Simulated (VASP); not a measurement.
```
CELL_PARAMETERS angstrom
      1.86000    -3.22161     0.00000
      1.86000     3.22161     0.00000
      0.00000     0.00000     5.70000
ATOMIC_POSITIONS crystal
  Mn 0.00000 0.00000 0.50000
  Mn 0.00000 0.00000 0.00000
  As 0.33333 0.66667 0.25000
  As 0.66667 0.33333 0.75000
```
Starting moments (μB, in the order of the record's atoms Mn Mn As As): 3.6 3.6 0.0 0.0.

Level of theory: PBE GGA, VASP's PBE PAW potentials (set 64) (plane waves; VASP 6.6.1). Run with 400 eV cut-off, 2×2×1 Γ-centred mesh, first-order Methfessel-Paxton smearing of 0.10 eV, potentials Mn_pv As.

Gaps are read on the run's mesh, which can miss a band edge. The moments were started parallel, and other spin orders were not tried in this run.

Problem. What does the run give for the cell moment, energy per atom (σ→0), pressure, band gap (on the k-mesh) with the smallest direct gap where there is one?

Solution. 
The band gap (on the k-mesh) is none (metal, semimetal or under 0.01 eV), the cell moment is 6.50 μB and the energy per atom (σ→0) is -7.120 eV/atom. The pressure is -6.27 GPa.

Problem. Give the moment on each site (PAW-sphere projection).

Solution. 
```tsv
site	moment (μB)
Mn1	3.31
Mn2	3.31
As3	-0.10
As4	-0.10
```

Only differences to runs with the same potentials and settings are physical.

The compound is MnAs in the NiAs type structure. The cell was not relaxed at this level. The k-mesh is coarse (spacing up to 1.10 per Å, 2π included), so the numbers may not be converged in it. The run is one of a series of settings (KPOINTS 2×2×1 Γ-centred mesh against the base run), some of them coarse on purpose.
